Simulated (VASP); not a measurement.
A cell of CeO2 (fluorite) near equilibrium:

```yaml
crystal:
  lattice:
    - [0.00000, 2.73182, 2.73182]
    - [2.73182, 0.00000, 2.73182]
    - [2.73182, 2.73182, 0.00000]
  atoms:
    - { symbol: Ce, position: [0.00000, 0.00000, 0.00000] }
    - { symbol: O, position: [0.25000, 0.25000, 0.25000] }
    - { symbol: O, position: [0.75000, 0.75000, 0.75000] }
```

All values below come from PBE GGA, VASP's PBE PAW potentials (set 64) (plane waves; VASP 6.6.1).

| run | ΔE (meV/atom) | σxx | σyy | σzz | largest shear component, with its sign (GPa) | largest force (eV/Å) | gap (eV) |
|---|---|---|---|---|---|---|---|
| as it is | 0.0 | -0.06 | -0.06 | -0.06 | 0.00 | 0.000 | 1.98 |
| after one change | 0.2 | -0.03 | -0.05 | -0.03 | -0.50 | 0.010 | 1.96 |
Stress is in GPa, positive when the cell is compressed; gaps are those on the k-mesh, and 0.00 means metallic.

Q: Which change was made?
A. shear strain γ_xz = +1.0 %
B. uniaxial strain of -1.5 % along y
C. shear strain γ_xy = -3.0 %
D. uniaxial strain of +0.5 % along y

A: A, shear strain γ_xz = +1.0 %

The compound is CeO2 in the fluorite structure. The run is not spin-polarised, so no magnetic state was tried.
